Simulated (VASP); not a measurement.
# Al2Pd (P6/mmm) in VASP: single point with PBE

Aim: the single point of Al2Pd with PBE.

Program: VASP 6.6.1. These are calculated values, not measurements. Logs are shortened: lines on timing, memory, paths and dates and some standing lists are left out, and cuts for length are marked.

**1. The cell of the first run**

It takes space group P6/mmm (No. 191, hexagonal). Conventional cell: a = 4.436 Å, b = 4.436 Å, c = 2.787 Å, α = 90.00°, β = 90.00°, γ = 120.00°. Within 3.4 Å of Al (site symmetry -6m2) lie 5 Al at 2.56 to 2.79 Å and 6 Pd at 2.92 Å. Pd (site symmetry 6/mmm) has 2 Pd at 2.79 Å and 12 Al at 2.92 Å within 3.7 Å.

The cell was generated, and may not be a known phase.

**2. Single point, PBE**

Contents of INCAR:

```
PREC     = Accurate       # precision mode
ENCUT    = 500            # plane-wave cutoff, eV
EDIFF    = 1E-6           # SCF threshold, eV
ISMEAR   = 0              # smearing method
SIGMA    = 0.1            # smearing width, eV
LREAL    = False          # projectors in reciprocal space
LASPH    = True           # aspherical terms in the spheres
NELM     = 120            # most SCF steps
ALGO     = Normal         # electronic algorithm
ISIF     = 2              # what is computed and relaxed
LWAVE    = False          # write WAVECAR
LCHARG   = False          # write CHGCAR
GGA      = PE             # functional
NBANDS   = 15             # bands
GGA_COMPAT= False
```

Contents of KPOINTS:

```
Automatic mesh
0
Gamma
  12 12 16
```

Contents of POSCAR:

```
Al2Pd
1.0
    4.4361188106      0.0000000000      0.0000000000
   -2.2180594053      3.8417915842      0.0000000000
    0.0000000000      0.0000000000      2.7874271969
Al Pd
2 1
Direct
    0.3333333333      0.6666666667      0.5000000000
    0.6666666667      0.3333333333      0.5000000000
    0.0000000000      0.0000000000      0.0000000000
```

Potentials or basis: VASP PAW PBE potentials, release 64 (Al, Pd).

Started as:

```sh
cat potpaw_PBE.64/Al/POTCAR potpaw_PBE.64/Pd/POTCAR > POTCAR
mpirun -np 1 vasp_std > vasp.out
```

OUTCAR:

```text
PREC = Accurate
   ENCUT = 500
   EDIFF = 1E-6
   ISMEAR = 0
   LREAL = False
   LASPH = True
   NELM = 120
   ISIF = 2
   GGA = PE

 ion  position               nearest neighbor table
   1  0.333  0.667  0.500-   2 2.56   2 2.56   2 2.56   3 2.92   3 2.92   3 2.92   3 2.92   3 2.92
                             3 2.92
   2  0.667  0.333  0.500-   1 2.56   1 2.56   1 2.56   3 2.92   3 2.92   3 2.92   3 2.92   3 2.92
                             3 2.92
   3  0.000  0.000  0.000-   1 2.92   2 2.92   1 2.92   2 2.92   2 2.92   2 2.92   1 2.92   1 2.92
                             2 2.92   2 2.92   1 2.92   1 2.92

  LATTYP: Found a hexagonal cell.
 ALAT       =     4.4361188106
 C/A-ratio  =     0.6283481836

  Lattice vectors:

 A1 = (   4.4361188106,   0.0000000000,   0.0000000000)
 A2 = (  -2.2180594053,   3.8417915842,   0.0000000000)
 A3 = (   0.0000000000,   0.0000000000,   2.7874271969)

Analysis of symmetry for initial positions (statically):
=====================================================================
 Subroutine PRICEL returns:
 Original cell was already a primitive cell.

 Routine SETGRP: Setting up the symmetry group for a
 hexagonal supercell.

 Subroutine GETGRP returns: Found 24 space group operations
 (whereof 24 operations were pure point group operations)
 out of a pool of 24 trial point group operations.

The static configuration has the point symmetry D_6h.

Analysis of symmetry for dynamics (positions and initial velocities):
=====================================================================
 Subroutine PRICEL returns:
 Original cell was already a primitive cell.

 Routine SETGRP: Setting up the symmetry group for a
 hexagonal supercell.

 Subroutine GETGRP returns: Found 24 space group operations
 (whereof 24 operations were pure point group operations)
 out of a pool of 24 trial point group operations.

The dynamic configuration has the point symmetry D_6h.

 Subroutine INISYM returns: Found 24 space group operations
 (whereof 24 operations are pure point group operations),
 and found     1 'primitive' translations

----------------------------------------------------------------------------------------

                                     Primitive cell

  volume of cell :      47.5051

  direct lattice vectors                    reciprocal lattice vectors
     4.436118811  0.000000000  0.000000000     0.225422276  0.130147612  0.000000000
    -2.218059405  3.841791584  0.000000000     0.000000000  0.260295224  0.000000000
     0.000000000  0.000000000  2.787427197     0.000000000  0.000000000  0.358753764

[... 99 lines left out ...]
   EFERMI =   0.00;   METHOD = LEGACY
   ISMEAR =     0;   SIGMA  =   0.10  broadening in eV -4-tet -1-fermi 0-gaus
   EFERMI_NEDOS =   21; number of points for ismear=-14 and -15
   IALGO  =     38    algorithm
   IMIX   =      4    mixing-type and parameters
     AMIX     =   0.40;   BMIX     =  1.00
     AMIX_MAG =   1.60;   BMIX_MAG =  1.00
  volume/ion in A,a.u.               =      15.84       106.86
  Fermi-wavevector in a.u.,A,eV,Ry     =   1.139029  2.152452 17.652013  1.297386
  Thomas-Fermi vector in A             =   2.275733
   LORBIT       =      0    0 simple, 1 ext, 2 COOP (PROOUT), +10 PAW based schemes
   GGA     = PE    functional components
   LHFCALC =     F    Hartree Fock is set to
   AEXX    =    0.0000 exact exchange contribution
   IVDW    =     0    specifies the selected vdW correction
   LEPSILON=     F    determine dielectric tensor
   LRPA    =     F    only Hartree local field effects (RPA)
 non-spin polarized calculation
 Gauss-broadening in eV      SIGMA  =   0.10
  energy-cutoff  :      500.00
  volume of cell :       47.51
 maximum number of plane-waves:      1230
   NGX = 17   NGY = 17   NGZ = 11

 number of electron      15.9999997 magnetization

 Free energy of the ion-electron system (eV)
  ---------------------------------------------------
  ext. energy  EPLUGINS =         0.00000000
  ---------------------------------------------------
  free energy    TOTEN  =       -13.42252395 eV

  energy without entropy =      -13.41753773  energy(sigma->0) =      -13.42003084

 E-fermi :   9.1455     XC(G=0): -11.1388

 val. band max:        9.1430990697   @ k =   0.2500   0.0000   0.5000
 cond. band min:       9.1602155292   @ k =   0.0833   0.0000   0.1250
 fundamental gap:      0.0171164595
 Fermi energy:         9.1455339012

 k-point     1 :       0.0000    0.0000    0.0000
  band No.  band energies     occupation
      1      -1.6089      2.00000
      2       4.1793      2.00000
      3       4.1793      2.00000
      4       4.2880      2.00000
      5       6.7293      2.00000
      6       6.7293      2.00000
      7       8.1176      2.00000
      8       9.0895      1.57174
      9       9.0895      1.57174
     10       9.9566      0.00000
     11       9.9566      0.00000
     12      13.4327      0.00000
     13      16.3022      0.00000
     14      17.7930      0.00000
[... 401 lines left out ...]
      2       2.4000      2.00000
      3       4.2342      2.00000
      4       4.8225      2.00000
      5       5.8111      2.00000
      6       6.2704      2.00000
      7       6.6512      2.00000
      8       7.0562      2.00000
      9       9.2021      0.42399
     10      13.2252      0.00000
     11      13.6185      0.00000
     12      15.6117      0.00000
     13      17.9749      0.00000
     14      19.1043      0.00000
     15      19.3079      0.00000

 [... further k-points ...]

------------------------ aborting loop because EDIFF is reached ----------------------------------------

  FORCE on cell =-STRESS in cart. coord.  units (eV):
  Direction    XX          YY          ZZ          XY          YZ          ZX
  --------------------------------------------------------------------------------------
  -------------------------------------------------------------------------------------
  Total       -0.0033660     -0.0033660     -0.0136269      0.0000000      0.0000000      0.0000000
  in kB       -0.1135222     -0.1135222     -0.4595875      0.0000000      0.0000000      0.0000000
  external PRESSURE =      -0.2288773 kB  Pullay stress =       0.0000000 kB

 VOLUME and BASIS-vectors are now :
 -----------------------------------------------------------------------------
  energy-cutoff  :      500.00
  volume of cell :       47.51
      direct lattice vectors                 reciprocal lattice vectors
     4.436118811  0.000000000  0.000000000     0.225422276  0.130147612  0.000000000
    -2.218059405  3.841791584  0.000000000     0.000000000  0.260295224  0.000000000
     0.000000000  0.000000000  2.787427197     0.000000000  0.000000000  0.358753764

 POSITION                                       TOTAL-FORCE (eV/Angst)
 -----------------------------------------------------------------------------------
     -0.00000      2.56119      1.39371        -0.000000     -0.000000      0.000000
      2.21806      1.28060      1.39371         0.000000      0.000000      0.000000
      0.00000      0.00000      0.00000         0.000000      0.000000      0.000000
 -----------------------------------------------------------------------------------
    total drift:                                0.000000     -0.000000      0.000000

  FREE ENERGIE OF THE ION-ELECTRON SYSTEM (eV)
  ---------------------------------------------------
  free  energy   TOTEN  =       -13.4225239537 eV

  energy  without entropy=      -13.4175377333  energy(sigma->0) =      -13.42003084
```

OSZICAR:

```text
N       E                     dE             d eps       ncg     rms          rms(c)
DAV:   1     0.496614173934E+02    0.49661E+02   -0.64030E+03  5130   0.886E+02
DAV:   2    -0.124417195006E+02   -0.62103E+02   -0.54250E+02  6180   0.165E+02
DAV:   3    -0.138627483491E+02   -0.14210E+01   -0.14095E+01  6516   0.251E+01
DAV:   4    -0.138740672010E+02   -0.11319E-01   -0.11318E-01  6257   0.260E+00
DAV:   5    -0.138742536591E+02   -0.18646E-03   -0.18646E-03  6754   0.335E-01    0.708E+00
DAV:   6    -0.136469536178E+02    0.22730E+00   -0.23136E+00  5662   0.173E+01    0.476E+00
DAV:   7    -0.134454925083E+02    0.20146E+00   -0.43037E-01  5620   0.850E+00    0.213E+00
DAV:   8    -0.134248857653E+02    0.20607E-01   -0.33902E-02  6404   0.114E+00    0.424E-01
DAV:   9    -0.134226744270E+02    0.22113E-02   -0.38856E-03  6103   0.726E-01    0.138E-01
DAV:  10    -0.134225231689E+02    0.15126E-03   -0.28681E-04  6390   0.133E-01    0.337E-02
DAV:  11    -0.134225252572E+02   -0.20882E-05   -0.12154E-05  6539   0.250E-02    0.261E-02
DAV:  12    -0.134225242021E+02    0.10551E-05   -0.15343E-06  5055   0.136E-02    0.571E-03
DAV:  13    -0.134225239537E+02    0.24841E-06   -0.29411E-07  3419   0.624E-03
   1 F= -.13422524E+02 E0= -.13420031E+02  d E =-.498622E-02
```

Run time: 54 s. Hardware: 1 thread of Intel Xeon (Emerald Rapids), shared host; peak memory 0.24 GiB.

What came out:

| Quantity | Value |
| --- | --- |
| Free energy | -13.4225 eV |
| Pressure | 0.0 GPa |
| Band gap on the k mesh | zero (bands 8 and 9 overlap by 1.85 eV) |
